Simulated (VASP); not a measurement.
# CrAuS2 (P1) in VASP: single point with r2SCAN

Aim: the single point of CrAuS2 with r2SCAN.

All numbers are computed with VASP 6.6.1; they aren't measurements. Logs are shortened: lines on timing, memory, paths and dates and some standing lists are left out, and cuts for length are marked.

## Step 1: The cell of the first run

The typed cell holds 4 atoms: a = 3.507 Å, b = 3.518 Å, c = 7.447 Å, α = 75.99°, β = 90.66°, γ = 59.25°.

## Step 2: Single point, r2SCAN

Contents of POSCAR:

```
CrAuS2
1.0
    1.7303910000      3.0498370000     -0.0284620000
   -1.7421580000      3.0566310000      0.0134770000
   -1.8243980000      1.0033630000      7.1503700000
Au Cr S
1 1 2
Direct
    0.9027590000      0.3005040000      0.4890910000
    0.4020250000      0.3934030000      0.0125800000
    0.9326430000      0.0573580000      0.8386410000
    0.5827260000      0.6215260000      0.1801070000
```

Contents of INCAR.step1:

```
  PREC = Accurate
  ENCUT = 550
  ISMEAR = -1
  SIGMA = 0.0235
  LREAL = F
  LASPH = T
  NELM = 120
  NBANDS = 26
  GGA = PE
  ALGO = Normal
  EDIFF = 1E-5
  LWAVE = T
  LCHARG = F
  GGA_COMPAT = F
```

Contents of INCAR.step2:

```
  PREC = Accurate
  ENCUT = 550
  EDIFF = 1E-6
  ISMEAR = -1
  SIGMA = 0.0235
  LREAL = F
  LASPH = T
  NELM = 120
  ALGO = Normal
  ISIF = 2
  LWAVE = F
  LCHARG = F
  METAGGA = R2SCAN
  LMIXTAU = T
  NBANDS = 26
  ISTART = 1
  GGA_COMPAT = F
```

Contents of KPOINTS:

```
regular mesh
0
Gamma
  6 6 3
```

Potentials or basis: VASP PAW PBE potentials, release 64 (Au, Cr_pv, S).

Started as:

```sh
cat potpaw_PBE.64/Au/POTCAR potpaw_PBE.64/Cr_pv/POTCAR potpaw_PBE.64/S/POTCAR > POTCAR
cp INCAR.step1 INCAR
mpirun -np 1 vasp_std > vasp.out
cp INCAR.step2 INCAR
mpirun -np 1 vasp_std > vasp.out
```

OUTCAR:

```text
PREC = Accurate
   ENCUT = 550
   EDIFF = 1E-6
   ISMEAR = -1
   LREAL = F
   LASPH = T
   NELM = 120
   ISIF = 2
   METAGGA = R2SCAN
   ISTART = 1

 ion  position               nearest neighbor table
   1  0.903  0.301  0.489-   4 2.28   3 2.52
   2  0.402  0.393  0.013-   4 1.89   3 2.10   3 2.26   4 2.43   3 2.91   4 2.94
   3  0.933  0.057  0.839-   2 2.10   2 2.26   1 2.52   2 2.91
   4  0.583  0.622  0.180-   2 1.89   1 2.28   2 2.43   2 2.94

  LATTYP: Found a triclinic cell.
 ALAT       =     3.4728088913
 B/A-ratio  =     1.0130932640
 C/A-ratio  =     2.3807884553
 COS(alpha) =     0.0011838526
 COS(beta)  =     0.4399133407
 COS(gamma) =     0.4968821531

  Lattice vectors:

 A1 = (   3.4725490000,  -0.0067940000,  -0.0419390000)
 A2 = (   1.7421580000,  -3.0566310000,  -0.0134770000)
 A3 = (   3.5547890000,   2.0464740000,  -7.1788320000)

Analysis of symmetry for initial positions (statically):
=====================================================================
 Subroutine PRICEL returns:
 Original cell was already a primitive cell.

 Routine SETGRP: Setting up the symmetry group for a
 triclinic supercell.

 Subroutine GETGRP returns: Found  1 space group operations
 (whereof  1 operations were pure point group operations)
 out of a pool of  2 trial point group operations.

The static configuration has the point symmetry C_1 .

Analysis of symmetry for dynamics (positions and initial velocities):
=====================================================================
 Subroutine PRICEL returns:
 Original cell was already a primitive cell.

 Routine SETGRP: Setting up the symmetry group for a
 triclinic supercell.

 Subroutine GETGRP returns: Found  1 space group operations
 (whereof  1 operations were pure point group operations)
 out of a pool of  2 trial point group operations.

The dynamic configuration has the point symmetry C_1 .

 Subroutine INISYM returns: Found  1 space group operations
 (whereof  1 operations are pure point group operations),
 and found     1 'primitive' translations

----------------------------------------------------------------------------------------

                                     Primitive cell

  volume of cell :      75.6042

  direct lattice vectors                    reciprocal lattice vectors
     1.730391000  3.049837000 -0.028462000     0.288906205  0.164441766  0.050638655
    -1.742158000  3.056631000  0.013477000    -0.288820236  0.162967284 -0.096559815
    -1.824398000  1.003363000  7.150370000     0.001694357  0.000347399  0.140236465

  length of vectors
     3.506646379  3.518279295  7.447345602     0.336262045  0.345397253  0.140247131

  position of ions in fractional coordinates (direct lattice)
     0.902759000  0.300504000  0.489091000
     0.402025000  0.393403000  0.012580000
     0.932643000  0.057358000  0.838641000
     0.582726000  0.621526000  0.180107000

  ion indices of the primitive-cell ions
   primitive index   ion index
                 1           1
                 2           2
                 3           3
                 4           4

----------------------------------------------------------------------------------------

 KPOINTS: regular mesh

Automatic generation of k-mesh.
 Grid dimensions read from file:
 generate k-points for:    6    6    3

 Generating k-lattice:

  Cartesian coordinates                     Fractional coordinates (reciprocal lattice)
     0.048151034  0.027406961  0.008439776     0.166666667  0.000000000  0.000000000
    -0.048136706  0.027161214 -0.016093302     0.000000000  0.166666667  0.000000000
     0.000564786  0.000115800  0.046745488    -0.000000000  0.000000000  0.333333333

  Length of vectors
     0.056043674  0.057566209  0.046749044

  Shift w.r.t. Gamma in fractional coordinates (k-lattice)
     0.000000000  0.000000000  0.000000000

 Subroutine IBZKPT returns following result:
 ===========================================

 Found     56 irreducible k-points:

 Following reciprocal coordinates:
            Coordinates               Weight
  0.000000  0.000000  0.000000      1.000000
  0.166667  0.000000 -0.000000      2.000000
  0.333333  0.000000  0.000000      2.000000
  0.500000 -0.000000 -0.000000      1.000000
 -0.000000  0.166667  0.000000      2.000000
  0.166667  0.166667 -0.000000      2.000000
[... 16 lines left out ...]
  0.333333  0.000000  0.333333      2.000000
  0.500000  0.000000  0.333333      2.000000
 [... further k-points ...]
   k-points           NKPTS =     56   k-points in BZ     NKDIM =     56   number of bands    NBANDS=     26
   number of dos      NEDOS =    301   number of ions     NIONS =      4
   total plane-waves  NPLWV =  47040
   dimension x,y,z NGX =    28 NGY =   28 NGZ =   60
   dimension x,y,z NGXF=    56 NGYF=   56 NGZF=  120
   ions per type =               1   1   2
   NGX,Y,Z   is equivalent  to a cutoff of  13.27, 13.23, 13.39 a.u.
   NGXF,Y,Z  is equivalent  to a cutoff of  26.55, 26.46, 26.79 a.u.
 SYSTEM =  unknown system
   PREC   = accura    normal or accurate (medium, high low for compatibility)
   ISTART =      1    job   : 0-new  1-cont  2-samecut
   ICHARG =      0    charge: 1-file 2-atom 10-const
   ISPIN  =      1    spin polarized calculation?
   LNONCOLLINEAR =      F non collinear calculations
   LSORBIT =      F    spin-orbit coupling
   LASPH  =      T    aspherical Exc in radial PAW
   ENCUT  =  550.0 eV  40.42 Ry    6.36 a.u.   6.71  6.73 14.24*2*pi/ulx,y,z
   NELM   =    120;   NELMIN=  2; NELMDL=  0     # of ELM steps
   EDIFF  = 0.1E-05   stopping-criterion for ELM
   LREAL  =      F    real-space projection
   EDIFFG = 0.1E-04   stopping-criterion for IOM
   NSW    =      0    number of steps for IOM
   IBRION =     -1    ionic relax: 0-MD 1-quasi-New 2-CG
   NFREE  =      0    steps in history (QN), initial steepest desc. (CG)
   ISIF   =      2    stress and relaxation
   ISYM   =      2    0-nonsym 1-usesym 2-fastsym
   POTIM  = 0.5000    time-step for ionic-motion
   TEBEG  =    0.0;   TEEND  =   0.0 temperature during run
   PSTRESS=    0.0 pullay stress
   NELECT =      35.0000    total number of electrons
   NUPDOWN=      -1.0000    fix difference up-down
   EMIN   =  10.00;   EMAX   =-10.00  energy-range for DOS
   EFERMI =   0.00;   METHOD = LEGACY
   ISMEAR =    -1;   SIGMA  =   0.02  broadening in eV -4-tet -1-fermi 0-gaus
   EFERMI_NEDOS =   21; number of points for ismear=-14 and -15
   IALGO  =     38    algorithm
   IMIX   =      4    mixing-type and parameters
     AMIX     =   0.40;   BMIX     =  1.00
     AMIX_MAG =   1.60;   BMIX_MAG =  1.00
  volume/ion in A,a.u.               =      18.90       127.55
  Fermi-wavevector in a.u.,A,eV,Ry     =   1.266433  2.393211 21.821739  1.603853
  Thomas-Fermi vector in A             =   2.399634
   LORBIT       =      0    0 simple, 1 ext, 2 COOP (PROOUT), +10 PAW based schemes
   METAGGA = R2SCAN    functional components
   LHFCALC =     F    Hartree Fock is set to
   AEXX    =    0.0000 exact exchange contribution
   IVDW    =     0    specifies the selected vdW correction
   LEPSILON=     F    determine dielectric tensor
   LRPA    =     F    only Hartree local field effects (RPA)
 non-spin polarized calculation
  energy-cutoff  :      550.00
  volume of cell :       75.60
 maximum number of plane-waves:      2235
   NGX = 13   NGY = 13   NGZ = 29

 number of electron      35.0000010 magnetization

 Free energy of the ion-electron system (eV)
  ---------------------------------------------------
  ext. energy  EPLUGINS =         0.00000000
  ---------------------------------------------------
  free energy    TOTEN  =       -80.88387417 eV

  energy without entropy =      -80.87697174  energy(sigma->0) =      -80.88042295

 E-fermi :   6.0955     XC(G=0): -11.1242

 val. band max:        6.0881714169   @ k =   0.1667  -0.3333   0.3333
 cond. band min:       6.1006834555   @ k =  -0.1667   0.1667   0.3333
 fundamental gap:      0.0125120386
 Fermi energy:         6.0954515977

 k-point     1 :       0.0000    0.0000    0.0000
  band No.  band energies     occupation
      1     -39.0661      2.00000
      2     -38.7635      2.00000
      3     -38.4994      2.00000
      4      -9.7746      2.00000
      5      -7.9581      2.00000
      6      -1.8681      2.00000
[... 18 lines left out ...]
     25      13.3941      0.00000
     26      14.7899      0.00000

 k-point     2 :       0.1667    0.0000   -0.0000
  band No.  band energies     occupation
      1     -39.0689      2.00000
      2     -38.7691      2.00000
      3     -38.5003      2.00000
      4      -9.5060      2.00000
      5      -7.8721      2.00000
      6      -1.6092      2.00000
[... 18 lines left out ...]
     25      13.8526      0.00000
     26      14.3264      0.00000

 k-point     3 :       0.3333    0.0000    0.0000
  band No.  band energies     occupation
      1     -39.0745      2.00000
      2     -38.7802      2.00000
      3     -38.5019      2.00000
      4      -8.8559      2.00000
      5      -7.7330      2.00000
      6      -1.2045      2.00000
[... 18 lines left out ...]
     25      12.3388      0.00000
     26      13.8725      0.00000

 k-point     4 :       0.5000   -0.0000   -0.0000
  band No.  band energies     occupation
      1     -39.0774      2.00000
      2     -38.7858      2.00000
      3     -38.5026      2.00000
      4      -8.4040      2.00000
      5      -7.7395      2.00000
      6      -1.2197      2.00000
[... 18 lines left out ...]
     25      11.5700      0.00000
     26      13.5630      0.00000
[... 496 lines left out ...]
      1     -39.0689      2.00000
      2     -38.7691      2.00000
      3     -38.5003      2.00000
      4      -9.3860      2.00000
      5      -8.1022      2.00000
      6      -0.7655      2.00000
[... 18 lines left out ...]
     25      13.5995      0.00000
     26      14.0520      0.00000

 k-point    23 :       0.3333    0.0000    0.3333
  band No.  band energies     occupation
      1     -39.0745      2.00000
      2     -38.7802      2.00000
      3     -38.5019      2.00000
      4      -8.7708      2.00000
      5      -7.8672      2.00000
      6      -0.9678      2.00000
[... 18 lines left out ...]
     25      12.6730      0.00000
     26      13.6935      0.00000

 k-point    24 :       0.5000    0.0000    0.3333
  band No.  band energies     occupation
      1     -39.0774      2.00000
      2     -38.7858      2.00000
      3     -38.5026      2.00000
      4      -8.4604      2.00000
      5      -7.6612      2.00000
      6      -1.3769      2.00000
[... 18 lines left out ...]
     25      11.4958      0.00000
     26      13.3238      0.00000

 [... further k-points ...]
[... 5 lines left out ...]
  --------------------------------------------------------------------------------------
  -------------------------------------------------------------------------------------
  Total       -0.1066116      4.7199378      4.3996619     -1.5565158      4.8233002      1.4750100
  in kB       -2.2592746    100.0232546     93.2360798    -32.9851334    102.2136738     31.2578907
  external PRESSURE =      63.6666866 kB  Pullay stress =       0.0000000 kB

 VOLUME and BASIS-vectors are now :
 -----------------------------------------------------------------------------
  energy-cutoff  :      550.00
  volume of cell :       75.60
      direct lattice vectors                 reciprocal lattice vectors
     1.730391000  3.049837000 -0.028462000     0.288906205  0.164441766  0.050638655
    -1.742158000  3.056631000  0.013477000    -0.288820236  0.162967284 -0.096559815
    -1.824398000  1.003363000  7.150370000     0.001694357  0.000347399  0.140236465

 POSITION                                       TOTAL-FORCE (eV/Angst)
 -----------------------------------------------------------------------------------
      0.14630      4.16253      3.47554        -0.407462     -0.381471      1.154731
     -0.01266      2.44122      0.08381         2.409936     -5.485272     -2.536978
     -0.01610      3.86119      5.97082        -1.347232      0.995398     -1.689855
     -0.40304      3.85771      1.27962        -0.655242      4.871346      3.072103
 -----------------------------------------------------------------------------------
    total drift:                                0.000606     -0.001217      0.002173

  FREE ENERGIE OF THE ION-ELECTRON SYSTEM (eV)
  ---------------------------------------------------
  free  energy   TOTEN  =       -80.8838741656 eV

  energy  without entropy=      -80.8769717361  energy(sigma->0) =      -80.88042295
```

It took 8 min on 1 thread of Intel Xeon 8481C, shared host; peak memory 0.3 GiB.

Results:

- Free energy: -80.8839 eV
- Pressure: 6.4 GPa
- Largest force: 6.506 eV/Å
- Band gap on the k mesh: zero (an odd number of electrons rules out a gap without spin polarisation)

Forces on the atoms (eV/Å):
```
Au  -0.407 -0.381  1.155
Cr   2.410 -5.485 -2.537
S   -1.347  0.995 -1.690
S   -0.655  4.871  3.072
```

Caveat: the stress differs along the axes, from -0 to 10 GPa; the PAW data sets were made with another functional, which shifts forces and pressure a little; spin-orbit coupling is left out, which moves the levels of the heavy elements; an odd number of electrons without spin polarisation forces a metal; a magnetic or distorted state may lie lower; the run has no spin polarisation. Spin polarisation is off, so any magnetic state and its effect on volume and gap are missing.
